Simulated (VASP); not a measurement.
# NaTeRh (P3m1) in VASP: further runs, part 2 of 2

VASP 6.6.1. The steps go on from the part before.

## Step 3: Electron localisation function, TPSS+D4

Input file INCAR:

```
ALGO     = Normal         # electronic algorithm
EDIFF    = 1E-6           # SCF threshold, eV
ENCUT    = 520            # plane-wave cutoff, eV
ISIF     = 2              # what is computed and relaxed
ISMEAR   = 1              # smearing method
IVDW     = 13             # dispersion correction
LASPH    = True           # aspherical terms in the spheres
LCHARG   = True           # write CHGCAR
LELF     = True           # ELF
LMIXTAU  = True         
LREAL    = False          # projectors in reciprocal space
LWAVE    = False          # write WAVECAR
METAGGA  = TPSS           # meta-GGA
NELM     = 100            # most SCF steps
PREC     = Single         # precision mode
SIGMA    = 0.2            # smearing width, eV
```

Input file NaTeRh.cif:

```cif
data_NaTeRh
_cell_length_a 3.64537234
_cell_length_b 3.64537234
_cell_length_c 5.05411313
_cell_angle_alpha 90.00000000
_cell_angle_beta 90.00000000
_cell_angle_gamma 120.00000000
_space_group_name_H-M_alt 'P3m1'
_space_group_name_Hall 'P 3 -2"'
_space_group_IT_number 156
loop_
_space_group_symop_operation_xyz
'x,y,z'
'-y,x-y,z'
'-x+y,-x,z'
'-y,-x,z'
'-x+y,y,z'
'x,x-y,z'
loop_
_atom_site_label
_atom_site_type_symbol
_atom_site_symmetry_multiplicity
_atom_site_Wyckoff_symbol
_atom_site_fract_x
_atom_site_fract_y
_atom_site_fract_z
_atom_site_occupancy
Na1 Na 1 b 0.3333333333 0.6666666667 0.2378226800 1
Te1 Te 1 a 0.0000000000 0.0000000000 0.0128676500 1
Rh1 Rh 1 c 0.6666666667 0.3333333333 0.7493096600 1
```

Input file KPOINTS:

```
k-points
0
Monkhorst-Pack
  8 8 5
```

Input file POSCAR:

```
Na Te Rh
 1.0000000000000000
     3.6453723400000002    0.0000000000000000    0.0000000000000000
    -1.8226861699999992    3.1569850526931242    0.0000000000000000
     0.0000000000000000    0.0000000000000000    5.0541131300000002
 Na  Te  Rh 
   1   1   1
Cartesian
 -0.0000000001822681  2.1046567019006490  1.2019827295997885
  0.0000000000000000  0.0000000000000000  0.0650345588172445
  1.8226861701822690  1.0523283507924752  3.7870957910418359
```

Potentials or basis: VASP PAW PBE potentials, release 64 (Na_pv, Te, Rh_pv).

The run is started by

```console
> ase convert -i cif -o vasp NaTeRh.cif POSCAR
> cat potpaw_PBE.64/Na_pv/POTCAR potpaw_PBE.64/Te/POTCAR potpaw_PBE.64/Rh_pv/POTCAR > POTCAR
> mpirun -np 1 vasp_std > vasp.out
```

OUTCAR:

```text
EDIFF = 1E-6
   ENCUT = 520
   ISIF = 2
   ISMEAR = 1
   IVDW = 13
   LASPH = True
   LREAL = False
   METAGGA = TPSS
   NELM = 100
   PREC = Single

 ion  position               nearest neighbor table
   1  0.333  0.667  0.238-   2 2.39   2 2.39   2 2.39
   2  0.000  0.000  0.013-   1 2.39   1 2.39   1 2.39   3 2.49   3 2.49   3 2.49
   3  0.667  0.333  0.749-   2 2.49   2 2.49   2 2.49

  LATTYP: Found a hexagonal cell.
 ALAT       =     3.6453723400
 C/A-ratio  =     1.3864463376

  Lattice vectors:

 A1 = (   3.6453723400,   0.0000000000,   0.0000000000)
 A2 = (  -1.8226861700,   3.1569850527,   0.0000000000)
 A3 = (   0.0000000000,   0.0000000000,   5.0541131300)

Analysis of symmetry for initial positions (statically):
=====================================================================
 Subroutine PRICEL returns:
 Original cell was already a primitive cell.

 Routine SETGRP: Setting up the symmetry group for a
 hexagonal supercell.

 Subroutine GETGRP returns: Found  6 space group operations
 (whereof  6 operations were pure point group operations)
 out of a pool of 24 trial point group operations.

The static configuration has the point symmetry C_3v.

Analysis of symmetry for dynamics (positions and initial velocities):
=====================================================================
 Subroutine PRICEL returns:
 Original cell was already a primitive cell.

 Routine SETGRP: Setting up the symmetry group for a
 hexagonal supercell.

 Subroutine GETGRP returns: Found  6 space group operations
 (whereof  6 operations were pure point group operations)
 out of a pool of 24 trial point group operations.

The dynamic configuration has the point symmetry C_3v.

 Subroutine INISYM returns: Found  6 space group operations
 (whereof  6 operations are pure point group operations),
[... 115 lines left out ...]
   IALGO  =     38    algorithm
   IMIX   =      4    mixing-type and parameters
     AMIX     =   0.40;   BMIX     =  1.00
     AMIX_MAG =   1.60;   BMIX_MAG =  1.00
  volume/ion in A,a.u.               =      19.39       130.84
  Fermi-wavevector in a.u.,A,eV,Ry     =   1.283043  2.424599 22.397885  1.646198
  Thomas-Fermi vector in A             =   2.415319
   LORBIT       =      0    0 simple, 1 ext, 2 COOP (PROOUT), +10 PAW based schemes
   METAGGA = TPSS    functional components
   LHFCALC =     F    Hartree Fock is set to
   AEXX    =    0.0000 exact exchange contribution
   IVDW    =    13    specifies the selected vdW correction
   LEPSILON=     F    determine dielectric tensor
   LRPA    =     F    only Hartree local field effects (RPA)
 non-spin polarized calculation
 Methfessel and Paxton  Order N= 1 SIGMA  =   0.20
  energy-cutoff  :      520.00
  volume of cell :       58.16
 maximum number of plane-waves:      1579
   NGX = 13   NGY = 13   NGZ = 19

 number of electron      27.9999689 magnetization

 Free energy of the ion-electron system (eV)
  ---------------------------------------------------
  ext. energy  EPLUGINS =         0.00000000
  ---------------------------------------------------
  free energy    TOTEN  =       -29.03082108 eV

  energy without entropy =      -29.02947173  energy(sigma->0) =      -29.03037129

 E-fermi :   7.9592     XC(G=0): -10.7994

 val. band max:        7.9141749836   @ k =  -0.1875   0.0625   0.4000
 cond. band min:       7.9727030227   @ k =   0.0625   0.0625   0.2000
 fundamental gap:      0.0585280391
 Fermi energy:         7.9592009184

 k-point     1 :       0.0625    0.0625    0.0000
  band No.  band energies     occupation
      1     -38.9417      2.00000
      2     -38.9397      2.00000
      3     -38.8845      2.00000
      4     -17.5910      2.00000
      5     -17.5806      2.00000
      6     -17.5409      2.00000
[... 481 lines left out ...]
      5     -17.5935      2.00000
      6     -17.5259      2.00000
[... 10 lines left out ...]
     17      12.5945      0.00000
     18      13.3447      0.00000

 [... further k-points ...]

------------------------ aborting loop because EDIFF is reached ----------------------------------------

  DFT-D4 for vdW energy calculation

  Edisp (eV):   -1.56914

  FORCE on cell =-STRESS in cart. coord.  units (eV):
  Direction    XX          YY          ZZ          XY          YZ          ZX
  --------------------------------------------------------------------------------------
  -------------------------------------------------------------------------------------
  Total      10.27417    10.27417     4.41647     0.00000     0.00000    -0.00000
  in kB     283.00752   283.00752   121.65399     0.00000     0.00000    -0.00000
  external pressure =      229.22 kB  Pullay stress =        0.00 kB

 VOLUME and BASIS-vectors are now :
 -----------------------------------------------------------------------------
  energy-cutoff  :      520.00
  volume of cell :       58.16
      direct lattice vectors                 reciprocal lattice vectors
     3.645372340  0.000000000  0.000000000     0.274320400  0.158378957  0.000000000
    -1.822686170  3.156985053  0.000000000     0.000000000  0.316757914  0.000000000
     0.000000000  0.000000000  5.054113130     0.000000000  0.000000000  0.197858650

 POSITION                                       TOTAL-FORCE (eV/Angst)
 -----------------------------------------------------------------------------------
     -0.00000      2.10466      1.20198         0.000000     -0.000000      4.930619
      0.00000      0.00000      0.06503         0.000000      0.000000     -4.314620
      1.82269      1.05233      3.78710        -0.000000      0.000000     -0.615999
 -----------------------------------------------------------------------------------
    total drift:                               -0.000085      0.000035     -0.006540

  FREE ENERGIE OF THE ION-ELECTRON SYSTEM (eV)
  ---------------------------------------------------
  free  energy   TOTEN  =       -30.5999576925 eV

  energy  without entropy=      -30.5986083391  energy(sigma->0) =      -30.59950791
```

OSZICAR:

```text
N       E                     dE             d eps       ncg     rms          rms(c)
DAV:   1     0.309860259272E+03    0.30986E+03   -0.16563E+04  3466   0.187E+03
DAV:   2     0.551283884605E+01   -0.30435E+03   -0.29866E+03  4176   0.611E+02
DAV:   3    -0.132632205608E+02   -0.18776E+02   -0.18102E+02  4386   0.150E+02
DAV:   4    -0.139299915536E+02   -0.66677E+00   -0.65846E+00  4552   0.318E+01
DAV:   5    -0.139485469940E+02   -0.18555E-01   -0.18522E-01  4618   0.496E+00    0.140E+01
DAV:   6    -0.294084734027E+02   -0.15460E+02   -0.15030E+01  3402   0.531E+01    0.477E+00
DAV:   7    -0.289705288002E+02    0.43794E+00   -0.25177E+00  3592   0.170E+01    0.219E+00
DAV:   8    -0.290276779306E+02   -0.57149E-01   -0.20365E-01  3564   0.414E+00    0.152E+00
DAV:   9    -0.290091530767E+02    0.18525E-01   -0.54523E-02  3538   0.250E+00    0.710E-01
DAV:  10    -0.289761320930E+02    0.33021E-01   -0.59033E-02  3352   0.282E+00    0.433E-01
DAV:  11    -0.290306789982E+02   -0.54547E-01   -0.22464E-02  3338   0.172E+00    0.127E-01
DAV:  12    -0.290303894914E+02    0.28951E-03   -0.12827E-03  3568   0.388E-01    0.548E-02
DAV:  13    -0.290307749118E+02   -0.38542E-03   -0.73629E-04  3386   0.235E-01    0.368E-02
DAV:  14    -0.290308226723E+02   -0.47761E-04   -0.71767E-05  3434   0.669E-02    0.150E-02
DAV:  15    -0.290308193294E+02    0.33430E-05   -0.14447E-05  3564   0.311E-02    0.688E-03
DAV:  16    -0.290308215892E+02   -0.22598E-05   -0.16881E-06  2872   0.129E-02    0.257E-03
DAV:  17    -0.290308210793E+02    0.50988E-06   -0.54151E-07  2252   0.760E-03
   1 F= -.30599958E+02 E0= -.30599508E+02  d E =-.134935E-02
```

Wall time 6.5 min (1 thread of Intel Xeon Platinum 8559C (Emerald Rapids), shared host); peak memory 0.21 GiB.

These settings aren't checked as converged (typed here: PREC = Single; shifted = yes): the numbers below hold their error.

Results:

* Free energy: -30.6000 eV
* Pressure: 22.9 GPa
* Largest force: 4.931 eV/Å
* Dispersion energy per atom: -0.523 eV

Caveat: the PAW data sets were made with another functional, which shifts forces and pressure a little; pairwise dispersion overbinds metals, which lowers pressure and volume.

## Step 4: Relaxation of cell and atoms, PBE

Input file INCAR:

```
SYSTEM = NaTeRh
PREC = Accurate
ENCUT = 600
EDIFF = 1E-6
ISMEAR = 1
SIGMA = 0.1
LREAL = .FALSE.
LASPH = .TRUE.
NELM = 80
ALGO = Normal
ISIF = 3
LWAVE = .FALSE.
LCHARG = .FALSE.
GGA = PE
IBRION = 2
NSW = 60
EDIFFG = -0.01
```

Input file KPOINTS:

```
regular mesh
0
G
  8 8 5
  0 0 0
```

Input file POSCAR:

```
NaTeRh
1.0
    3.6453723400      0.0000000000      0.0000000000
   -1.8226861700      3.1569850600      0.0000000000
    0.0000000000      0.0000000000      5.0541131300
Na Te Rh
1 1 1
Direct
    0.3333333300      0.6666666700      0.2378226800
    0.0000000000      0.0000000000      0.0128676500
    0.6666666700      0.3333333300      0.7493096600
```

Potentials or basis: VASP PAW PBE potentials, release 64 (Na_pv, Te, Rh_pv).

The run is started by

```console
> cat potpaw_PBE.64/Na_pv/POTCAR potpaw_PBE.64/Te/POTCAR potpaw_PBE.64/Rh_pv/POTCAR > POTCAR
> mpirun -np 1 vasp_std > vasp.out
```

OUTCAR:

```text
SYSTEM = NaTeRh
   PREC = Accurate
   ENCUT = 600
   EDIFF = 1E-6
   ISMEAR = 1
   LREAL = .FALSE.
   LASPH = .TRUE.
   NELM = 80
   ISIF = 3
   GGA = PE
   IBRION = 2
   NSW = 60
   EDIFFG = -0.01

 ion  position               nearest neighbor table
   1  0.333  0.667  0.238-   2 2.39   2 2.39   2 2.39
   2  0.000  0.000  0.013-   1 2.39   1 2.39   1 2.39   3 2.49   3 2.49   3 2.49
   3  0.667  0.333  0.749-   2 2.49   2 2.49   2 2.49

  LATTYP: Found a hexagonal cell.
 ALAT       =     3.6453723400
 C/A-ratio  =     1.3864463376

  Lattice vectors:

 A1 = (   3.6453723400,   0.0000000000,   0.0000000000)
 A2 = (  -1.8226861700,   3.1569850600,   0.0000000000)
 A3 = (   0.0000000000,   0.0000000000,   5.0541131300)

Analysis of symmetry for initial positions (statically):
[... 181 lines left out ...]

 val. band max:        8.0060167526   @ k =   0.2500   0.2500   0.4000
 cond. band min:       8.0314969397   @ k =   0.2500   0.2500   0.2000
 fundamental gap:      0.0254801871
 Fermi energy:         8.0111519023
[... 1122 lines left out ...]
     17       8.8118      0.00000
     18       9.4122      0.00000

 [... further k-points ...]

[... ionic steps 4 to 47 ...]

--------------------------------------- Ionic step       48  -------------------------------------------

 number of electron      27.9999998 magnetization

------------------------ aborting loop because EDIFF is reached ----------------------------------------
[... 69 lines left out ...]
--------------------------------------- Ionic step       50  -------------------------------------------

 number of electron      27.9999999 magnetization

 Free energy of the ion-electron system (eV)
  ---------------------------------------------------
  ext. energy  EPLUGINS =         0.00000000
  ---------------------------------------------------
  free energy    TOTEN  =       -12.49570811 eV

  energy without entropy =      -12.49580155  energy(sigma->0) =      -12.49573925

 E-fermi :   4.7917     XC(G=0):  -9.4105

 val. band max:        4.7686685419   @ k =  -0.1250   0.3750   0.2000
 cond. band min:       4.8211196108   @ k =   0.2500   0.1250   0.4000
 fundamental gap:      0.0524510689
 Fermi energy:         4.7916996127
[... 534 lines left out ...]
  FREE ENERGIE OF THE ION-ELECTRON SYSTEM (eV)
  ---------------------------------------------------
  free  energy   TOTEN  =       -12.4957081075 eV

  energy  without entropy=      -12.4958015486  energy(sigma->0) =      -12.49573925

 reached required accuracy - stopping structural energy minimisation
```

OSZICAR:

```text
N       E                     dE             d eps       ncg     rms          rms(c)
DAV:   1     0.287363251076E+03    0.28736E+03   -0.16942E+04  1456   0.187E+03
DAV:   2     0.461661995926E+01   -0.28275E+03   -0.27726E+03  1536   0.493E+02
DAV:   3    -0.924885322233E+01   -0.13865E+02   -0.13595E+02  1724   0.105E+02
[... 457 lines left out ...]
DAV:   1    -0.124955833258E+02    0.92490E-04   -0.29523E-02  1800   0.269E+00    0.701E-02
DAV:   2    -0.124957427939E+02   -0.15947E-03   -0.35262E-03  1500   0.511E-01    0.394E-02
DAV:   3    -0.124957124421E+02    0.30352E-04   -0.23508E-04  1542   0.118E-01    0.149E-02
DAV:   4    -0.124957086364E+02    0.38057E-05   -0.19754E-05  1554   0.355E-02    0.645E-03
DAV:   5    -0.124957081075E+02    0.52882E-06   -0.46666E-07   794   0.693E-03
  50 F= -.12495708E+02 E0= -.12495739E+02  d E =-.467861E-04
```

CONTCAR:

```text
NaTeRh
   1.00000000000000
     4.4008196357108007   -0.0000000000000000    0.0000000000000000
    -2.2004098178554004    3.8112216136631551   -0.0000000000000000
     0.0000000000000000   -0.0000000000000000    4.3958844094493763
  Na              Te              Rh
     1     1     1
Direct
     0.3333333300000021    0.6666666699999979    0.3327237831211324
     0.0000000000000000    0.0000000000000000    0.8330119187849975
     0.6666666699999979    0.3333333300000021    0.8342642880938697

  0.00000000E+00  0.00000000E+00  0.00000000E+00
  0.00000000E+00  0.00000000E+00  0.00000000E+00
  0.00000000E+00  0.00000000E+00  0.00000000E+00
```

Wall time 21 min (1 thread of Intel Xeon Platinum 8559C (Emerald Rapids), shared host); peak memory 0.22 GiB.

Results:

| Item | Value |
| --- | --- |
| Free energy | -12.4957 eV |
| Relaxed volume | 24.58 Å³/atom |
| Relaxed cell | a = 4.401 Å, b = 4.401 Å, c = 4.396 Å, α = 90.00°, β = 90.00°, γ = 120.00° |
| Space group after relaxing (to 0.05 Å) | P-6m2 (No. 187) |
| Energy gained by relaxing | 1083.1 meV/atom |
| Ionic steps | 50 |
| Pressure after relaxing | 0.0 GPa |
| Largest force after relaxing | 0.009 eV/Å |
| Band gap on the k mesh | none (metal or under the smearing width) |

Forces on the atoms (eV/Å):
```
Na   0.000  0.000  0.005
Te   0.000  0.000  0.004
Rh   0.000  0.000 -0.009
```

The path:
```tsv
step	energy change (eV)	largest force (eV/Å)	pressure (GPa)	volume (Å³)
1	0.0000	4.9228	28.10	58.16
3	-2.2689	2.7733	-3.23	81.02
5	-2.9388	0.6021	3.99	75.67
7	-3.0626	0.2617	-1.07	82.06
9	-3.1278	0.0460	0.76	77.76
11	-3.1406	0.1623	1.20	76.21
13	-3.1534	0.4167	0.00	76.28
15	-3.1709	0.4342	-0.55	76.33
17	-3.1861	0.3451	-1.31	76.00
19	-3.1995	0.4135	0.08	72.88
21	-3.2063	0.3750	-0.15	73.66
23	-3.2226	0.2420	1.52	72.72
25	-3.2332	0.1603	0.94	73.46
27	-3.2394	0.1416	0.17	74.65
29	-3.2420	0.1330	-0.25	74.79
31	-3.2425	0.1267	-0.47	74.87
33	-3.2455	0.0928	-0.11	74.10
35	-3.2460	0.0974	0.10	73.63
37	-3.2474	0.0740	-0.15	73.74
39	-3.2477	0.0600	-0.29	73.80
41	-3.2484	0.0473	-0.08	73.60
43	-3.2487	0.0403	0.09	73.37
45	-3.2490	0.0295	0.00	73.52
47	-3.2492	0.0148	0.03	73.68
49	-3.2492	0.0129	0.01	73.70
50	-3.2493	0.0090	-0.01	73.73
```

Final structure:
```
CELL_PARAMETERS angstrom
4.40082 0.00000 0.00000
-2.20041 3.81122 0.00000
0.00000 0.00000 4.39588
ATOMIC_POSITIONS crystal
Na 0.33333 0.66667 0.33272
Te 0.00000 0.00000 0.83301
Rh 0.66667 0.33333 0.83426
```

Caveat: the volume moved by over 15 % at a fixed basis, so the end points are rough. Spin-orbit coupling is left out, which matters for the levels of Te.
